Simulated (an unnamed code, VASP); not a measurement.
# Cross-check of CuCl between VASP and the unnamed code, part 2 of 2

Aim: how closely do two programs agree when they are given the same cell, functional and k mesh? The cell is generated by rule, not measured, and may not be a known phase. The cell is taken from a series of runs on this material, whose earlier steps may have relaxed, scaled, displaced or heated it; both programs get it as it stands.

VASP 6.6.1 and the unnamed code.

So far: The starting structure; VASP: zone-centre phonons, PBEsol.

The structure was built from a prototype and need not be the compound's stable phase.

## 3. The unnamed code: zone-centre phonons, PBEsol

Level of this step: the unnamed code beside VASP: Kohn-Sham DFT, plane waves, PBEsol (unnamed code).

The unnamed code runs on its PAW soft_1 files.

The same cell, functional, mesh and smearing now go to the unnamed code, which takes its cutoff from its data sets.

input.yaml reads:

```yaml
crystal:
  lattice:
    - [3.1145249503, 0.0, 0.0]
    - [0.0, 3.1145249503, 0.0]
    - [0.0, 0.0, 3.1145249503]
  atoms:
    - { symbol: Cu, position: [0.0, 0.0, 0.0] }
    - { symbol: Cl, position: [0.5, 0.5, 0.5] }
kpoints:
  mp_grid: { grid: [16, 16, 16] }
hamiltonian:
  xc: pbesol
  pseudopotentials: { kind: paw, paw: { folder: soft_1 }, xc_functional: pbe }
scf:
  occupations: { method: methfessel_paxton, width: 0.2 }
output:
  eigenvalues: true
phonons:
  method: dfpt
  qmesh: [4, 4, 4]
  temperatures: { t_max: 1000, t_step: 50 }
  qpath:
    path:
      - [[0.0, 0.0, 0.0], [0.0, 0.5, 0.0], [0.5, 0.5, 0.0], [0.0, 0.0, 0.0], [0.5, 0.5, 0.5], [0.0, 0.5, 0.0]]
      - [[0.5, 0.5, 0.5], [0.5, 0.5, 0.0]]
    npoints: 10
```

Run with:

```console
> dft run input.yaml --threads 4 --pin off --max-ram 10240MiB --backend cpu --events-out ev --progress --plain --runs-dir out
```

Numbers of over 12 decimals in the logs are rounded to 6 here.

Log:

```text
Engine: dft, aarch64-unknown-linux-gnu
Pseudopotentials: kind: paw
Pseudopotential: Cu, paw, valence charge 19, recommended cutoff 420 eV (normal), soft_1/Cu.paw
Pseudopotential: Cl, paw, valence charge 7, recommended cutoff 420 eV (normal), soft_1/Cl.paw
Functional definition: PBEsol
  exchange = pbesol_x
  correlation = pbesol_c
Crystal: 2 atoms, lattice volume = 30.212 Å³
Basis set: ecut = 420 eV, 619 PW (Γ), exchange–correlation on 48×48×48 points (8 copies of the dense FFT grid, shifted against one another)
Bands: 17, of which v1, the nominal top of the filled ones, is band 13 counted from 1 (12 counted from 0)
Symmetry: 48 space group operations
k-points: 165 of 4096
Non-local potential: Cu, projectors of the file, l = 0: 3, l = 1: 2, l = 2: 3, l = 3: 1
Non-local potential: Cl, projectors of the file, l = 0: 2, l = 1: 2, l = 2: 1
PAW form: soft (Blöchl's): semilocal exchange-correlation on the pseudo side does not see the compensation charge
PAW frozen core: Cu, regenerated for the run's functional, and the local potential with it (the file was generated under x = pbe(κ = 0.804, μ = 0.219515), c = pbe(β = 0.066725))
PAW frozen core: Cl, regenerated for the run's functional, and the local potential with it (the file was generated under x = pbe(κ = 0.804, μ = 0.219515), c = pbe(β = 0.066725))
PAW one-centre angular grid: Cu, 590 points (default); XC on 64 Gauss nodes
PAW one-centre angular grid: Cl, 110 points (default); XC on 64 Gauss nodes
Initial density: superposition of atomic densities (chi_scale 0.1, normalization cell, long waves kept (reshape's long-wave potential 0.00 eV rms))
Initial wavefunctions: pseudopotential atomic-orbital guess
Functional: x = pbesol(κ = 0.804, μ = 0.123457), c = pbesol(β = 0.046)
SCF iter   1: F=—  HF=-7650.209944 eV  |F-HF|=—  |Δ(HF+E_count)|=         —  Δρ=1.08e-1  dr2=2.93e0  ethr=3.10e-3  ⟨swp⟩=5.3  Hψ=13221  notcnv=0
preconditioner: auto → none  [insulator: Δε(μ)=0.307 eV  Ē_g=11.585 eV  σ=0.200 eV  W_gap=0.60  n_scr=6 (ndim 8)  ℏωp=28.7 eV  f_vac=0.000  D(μ)=0.20/eV (n_scr^D=0)  ε∞_Penn≈7.1]
SCF iter   2: F=—  HF=-7650.553767 eV  |F-HF|=—  |Δ(HF+E_count)|=   3.44e-1  S|Δr|=    0.00e0  Δρ=1.93e-1  dr2=6.76e0  ethr=3.10e-3  ⟨swp⟩=3.2  Hψ=7658  notcnv=0  recentre
SCF iter   3: F=—  HF=-7649.503737 eV  |F-HF|=—  |Δ(HF+E_count)|=    1.05e0  S|Δr|=    0.00e0  Δρ=2.90e-2  dr2=2.27e-1  ethr=3.10e-3  ⟨swp⟩=2.3  Hψ=6924  notcnv=0
SCF iter   4: F=—  HF=-7649.468164 eV  |F-HF|=—  |Δ(HF+E_count)|=   3.56e-2  S|Δr|=    0.00e0  Δρ=1.33e-2  dr2=2.02e-2  ethr=8.72e-4  ⟨swp⟩=2.0  Hψ=5345  notcnv=0
SCF iter   5: F=—  HF=-7649.477647 eV  |F-HF|=—  |Δ(HF+E_count)|=   9.48e-3  S|Δr|=    0.00e0  Δρ=2.00e-3  dr2=1.97e-4  ethr=7.77e-5  ⟨swp⟩=2.0  Hψ=4610  notcnv=0
SCF iter   6: F=—  HF=-7649.478556 eV  |F-HF|=—  |Δ(HF+E_count)|=   9.09e-4  S|Δr|=    0.00e0  Δρ=3.02e-4  dr2=4.96e-6  ethr=7.58e-7  ⟨swp⟩=2.0  Hψ=4951  notcnv=0
SCF iter   7: F=—  HF=-7649.478579 eV  |F-HF|=—  |Δ(HF+E_count)|=   2.30e-5  S|Δr|=    0.00e0  Δρ=9.56e-5  dr2=2.23e-6  ethr=1.91e-8  ⟨swp⟩=2.0  Hψ=4951  notcnv=0
SCF iter   8: F=—  HF=-7649.478578 eV  |F-HF|=—  |Δ(HF+E_count)|=   5.11e-7  S|Δr|=    0.00e0  Δρ=5.49e-5  dr2=6.16e-7  ethr=8.58e-9  ⟨swp⟩=2.2  Hψ=3311  notcnv=0
SCF iter   9: F=—  HF=-7649.478578 eV  |F-HF|=—  |Δ(HF+E_count)|=   1.18e-7  S|Δr|=    0.00e0  Δρ=5.40e-6  dr2=5.31e-9  ethr=2.37e-9  ⟨swp⟩=2.0  Hψ=3563  notcnv=0
SCF iter  10: F=—  HF=-7649.478578 eV  |F-HF|=—  |Δ(HF+E_count)|=  5.57e-10  S|Δr|=    0.00e0  Δρ=4.36e-7  dr2=3.57e-11  ethr=2.04e-11  ⟨swp⟩=2.3  Hψ=3910  notcnv=0
SCF iter  11: F=-7649.478578 eV  HF=-7649.478578 eV  |F-HF|=2.73e-12  |Δ(HF+E_count)|=  4.55e-12  S|Δr|=    0.00e0  Δρ=3.27e-8  dr2=3.60e-13  ethr=1.00e-12  ⟨swp⟩=5.8  Hψ=11827  notcnv=0
SCF 1 converged in 11 iterations: F = -7649.478578 eV  dr2 = 3.60e-13
  greatest PAW one-centre occupation: 1.000 electrons in one spin orbital (limit 2), on the Cu atom at site 0 (counted from 0), in its partial waves of l = 0
Initial density: read from a saved state, or passed on in memory by an earlier SCF of this step, an earlier step, the calling program or the single point that the run made first
iter 1 solved again at ethr=6.77e-7 eV; its pass at ethr=3.10e-3 eV (dr2=1.76e-4 eV) is discarded
SCF iter   1: F=—  HF=-7649.478579 eV  |F-HF|=—  |Δ(HF+E_count)|=         —  Δρ=2.09e-6  dr2=8.21e-10  ethr=6.77e-7  ⟨swp⟩=3.6  Hψ=21237  notcnv=0
eigensolver tolerance schedule: the retry pair's looser diagonalisation over-reported the residual by 214442.05 of it (diagonalisation noise at an unbounded share of the residual, at the tolerance the schedule requests for it); recorded, not acted on — ethr = c·dr2/N_el stays at c = 1.0e-1
preconditioner: auto → none  [insulator: Δε(μ)=0.270 eV  Ē_g=10.659 eV  σ=0.200 eV  W_gap=0.66  n_scr=6 (ndim 8)  ℏωp=28.7 eV  f_vac=0.000  D(μ)=0.62/eV (n_scr^D=0)  ε∞_Penn≈8.2]
SCF iter   2: F=—  HF=-7649.478578 eV  |F-HF|=—  |Δ(HF+E_count)|=   5.99e-7  S|Δr|=    0.00e0  Δρ=2.06e-6  dr2=7.40e-10  ethr=3.16e-12  ⟨swp⟩=3.3  Hψ=6645  notcnv=0
SCF iter   3: F=—  HF=-7649.478578 eV  |F-HF|=—  |Δ(HF+E_count)|=  1.22e-10  S|Δr|=    0.00e0  Δρ=9.43e-7  dr2=1.66e-10  ethr=2.85e-12  ⟨swp⟩=1.8  Hψ=3342  notcnv=0
[...]
NSCF: frozen V_eff on 2592 k-points
DFPT response loops at q = (0, 0, 0.25) (fractional): mixed as the last ones told, above
NSCF: frozen V_eff on 1458 k-points
DFPT response loops at q = (0, 0, -0.5) (fractional): mixed as the last ones told, above
NSCF: frozen V_eff on 4608 k-points
DFPT response loops at q = (0, 0.25, 0.25) (fractional): mixed as the last ones told, above
NSCF: frozen V_eff on 2592 k-points
DFPT response loops at q = (0, 0.25, -0.5) (fractional): mixed as the last ones told, above
NSCF: frozen V_eff on 1458 k-points
DFPT response loops at q = (0, -0.5, -0.5) (fractional): mixed as the last ones told, above
NSCF: frozen V_eff on 4352 k-points
DFPT response loops at q = (0.25, 0.25, 0.25) (fractional): mixed as the last ones told, above
NSCF: frozen V_eff on 4608 k-points
DFPT response loops at q = (0.25, 0.25, -0.5) (fractional): mixed as the last ones told, above
NSCF: frozen V_eff on 2592 k-points
DFPT response loops at q = (0.25, -0.5, -0.5) (fractional): mixed as the last ones told, above
NSCF: frozen V_eff on 810 k-points
DFPT response loops at q = (-0.5, -0.5, -0.5) (fractional): mixed as the last ones told, above
SCF converged after 11 iterations
Stability not checked: this state was not tested for a lower state beside it, because cold or Methfessel-Paxton smearing, or corrected tetrahedra, fill the levels in a way that the test cannot read (fill_not_monotonic; see scf.lower_state_search)
Free energy (F): -7649.478578 eV
Harris-Foulkes:  -7649.478578 eV  (|F-HF|=2.73e-12)
Internal energy: -7649.486757 eV  (E = F + TS)
E sigma→0 (E₀):  -7649.480623 eV
Entropy (-TS):   0.008179 eV (4.090 meV/atom)
Fermi energy:    10.454871 eV
--- Per-component energies (eV) ---
  E_band       = -429.267690
  E_kinetic    = 411.491956
  E_local      = -5615.993489  (includes V_loc(G=0)·N_el)
  E_nonlocal   = 942.265356
  E_hartree    = 2398.672610
  E_xc         = -172.274885
  E_vxc        = -201.428047  (∫ρ·V_xc dr)
  E_paw        = -2431.642750  (= ΣΔE_a)
  E_vpaw       = -762.949920  (= ΣTr[D̂ρ^β])
  E_aug_tail   = 0.001192  (compensation charges beyond the density's cutoff)
  E_ewald      = -3182.291383
  E_core_change = 0.284635  (= ΣΔE_core)
  E_smearing   = 0.008179  (= −TS)
  E_closure    = 0.000000  (closes the sum)
  Σ components = -7649.478578   (vs F -7649.478578, Δ=0.00e0)
--- Band table (eV; the first three rows and the last of 165) ---
  k-point 0: bands = [... 9 lower, 8.3932, 9.3585, 9.3585, 9.3585, 10.4143, 18.0497, 18.0497, 24.4468]
  k-point 1: bands = [... 9 lower, 8.5301, 9.3606, 9.3983, 9.3983, 10.6961, 18.0673, 18.1635, 23.9283]
  k-point 2: bands = [... 9 lower, 8.7015, 9.3668, 9.5106, 9.5106, 11.2947, 18.1184, 18.4422, 22.9981]
  k-point 164: bands = [... 9 lower, 9.6339, 10.3570, 10.3570, 10.3570, 13.2195, 13.2195, 13.2195, 16.2056]
--- Phonons (Γ-DFPT): 2 representative perturbations + reference (Σ response iterations 6) ---
  ASR residual: 2.308e-5 → 0.000e0 eV/Å²; symmetrization residual: 1.816e-7 eV/Å²
  ASR residual per site (eV/Å²): 2.31e-5 2.27e-5
  Γ frequencies (cm⁻¹): -82.45 -82.45 -82.45 0.00 0.00 0.00
--- Phonons (arbitrary-q DFPT): 10 irreducible q on the 4×4×4 mesh ---
  q = [0.0000, 0.0000, 0.0000] (star 1, of the zone-centre solve; hermiticity 6.38e-7, symmetrization 3.03e-12): -82.45 -82.45 -82.45 -0.00 0.00 0.00
  q = [0.0000, 0.0000, 0.2500] (star 6, 4 solved perturbations in 4032 linear systems a pass and spin channel, the states on 1296 of 4096 k-point pairs; hermiticity 1.27e-6, symmetrization 1.03e-12): -124.48 -124.48 -42.81 -42.81 67.37 201.95
  q = [0.0000, 0.0000, -0.5000] (star 3, 4 solved perturbations in 2268 linear systems a pass and spin channel, the states on 729 of 4096 k-point pairs; hermiticity 5.80e-14, symmetrization 7.47e-13): -167.76 -167.76 -43.79 -43.79 74.79 269.56
  q = [0.0000, 0.2500, 0.2500] (star 12, 4 solved perturbations in 7056 linear systems a pass and spin channel, the states on 2304 of 4096 k-point pairs; hermiticity 2.13e-6, symmetrization 1.62e-13): -156.68 -55.25 -52.02 44.96 172.29 187.67
  q = [0.0000, 0.2500, -0.5000] (star 12, 6 solved perturbations on 1296 of 4096 k-point pairs; hermiticity 6.55e-7, symmetrization 9.24e-14): -188.49 -59.57 -51.47 13.70 148.20 257.17
  q = [0.0000, -0.5000, -0.5000] (star 3, 4 solved perturbations in 2268 linear systems a pass and spin channel, the states on 729 of 4096 k-point pairs; hermiticity 9.32e-7, symmetrization 7.21e-14): -209.31 -69.91 -59.65 -59.65 240.65 240.65
  q = [0.2500, 0.2500, 0.2500] (star 8, 2 solved perturbations on 2176 of 4096 k-point pairs; hermiticity 1.15e-6, symmetrization 1.07e-12): -51.20 -51.20 -24.99 140.66 140.66 172.10
  q = [0.2500, 0.2500, -0.5000] (star 12, 4 solved perturbations in 7056 linear systems a pass and spin channel, the states on 2304 of 4096 k-point pairs; hermiticity 7.58e-7, symmetrization 4.53e-13): -62.84 -46.31 -42.00 88.27 125.22 242.51
  q = [0.2500, -0.5000, -0.5000] (star 6, 4 solved perturbations in 4032 linear systems a pass and spin channel, the states on 1296 of 4096 k-point pairs; hermiticity 1.34e-6, symmetrization 3.24e-13): -60.13 -56.91 -56.91 -10.43 220.37 220.37
  q = [-0.5000, -0.5000, -0.5000] (star 1, 2 solved perturbations on 405 of 4096 k-point pairs; hermiticity 3.32e-13, symmetrization 1.75e-12): -52.59 -52.59 -52.59 190.38 190.38 190.38
  sum rule: each row above includes the acoustic sum rule's correction from the zone centre's row sums; it moved no ω² by more than (0.42 cm⁻¹)²
  mesh force constants: q→R imaginary residual 6.42e-19; ASR residual 2.308e-5 → 0.000e0 eV/Å²; symmetrization residual 1.776e-15 eV/Å²
  interpolated dispersion: 62 rows × 6 modes
  density of states and harmonic sums: on the 20×20×20 q-mesh, interpolated from the force constants of a 4×4×4 supercell (no non-analytic term)
  largest difference from the sums on the solved wave vectors: F 2.14e-2 eV, S 3.36e-5 and C_V 1.21e-5 eV/K
  zero-point energy: 0.024384 eV/cell   skipped modes (ω ≤ 0): 1000, of them read as no rigid motion or as one in doubt: 997 (3.469e0 modes/cell left out, lowest -209.31 cm⁻¹)   left out of the sums: 5.78e-1 of the cell's modes: C_V's classical limit lies that fraction below 3 k_B per atom; for a crystal, a wire or a layer, F and S can be off by more, and a phonons.interpolated_qmesh denser along its periods is the remedy for the sampling
```

Run time: 7.9 min. Hardware: 4 threads of Arm Neoverse V1, shared host; peak memory 2.8 GiB.

Reading the cycles: dr2 is the Hartree energy of the density residual (eV), the measure of convergence; HF is the Harris–Foulkes estimate of the energy, which meets the free energy F at convergence.

## 4. Comparison

Known differences besides the potentials themselves: VASP's run holds the zone centre alone; the data sets hold 26 valence electrons in the unnamed code (on its PAW soft_1 files) and 18 in VASP; the cutoff is 420 eV in the unnamed code and 600 eV in VASP; the unnamed code makes its cores anew for this functional, VASP keeps those of its PBE data sets. Total energies have different zeros and are not compared.

Compared:

| quantity | unnamed code | VASP | difference |
| --- | --- | --- | --- |
| optical mode 1 to 3 (imaginary, printed as negative) (cm⁻¹) | -82.5 | -81.0 | -1.5 |

Modes are paired by rising frequency, not by their patterns, so a pair may set unlike modes beside each other; they are those without the splitting of longitudinal modes.

## 5. Summary of results

- r.m.s. difference of the optical zone-centre modes, each program's sorted by frequency (zone-centre phonons, PBEsol): 1.5 cm⁻¹

**Reading.** The r.m.s. difference of the optical zone-centre modes, each program's sorted by frequency is 1.5 cm⁻¹ (zone-centre phonons, PBEsol). The data sets hold unlike numbers of valence electrons (26 in the unnamed code and 18 in VASP), so part of the differences may come from the potentials. How closely two codes agree says nothing of how well the functional describes the real material.

[Lines on the potential files, build, host, timing and source positions are cut from VASP's logs without a mark.]

[Logs are printed without paths, hosts, clocks, repeated set-up lines and the standing remarks that a program may print on its own settings, such as how far it seeks lower states.]

[Hosts, paths, dates, database ids (printed as entryN), source tags and the programs' standing remarks are cut or masked in the printed files.]

[VASP runs that did not converge can be left out without a line of their own.]
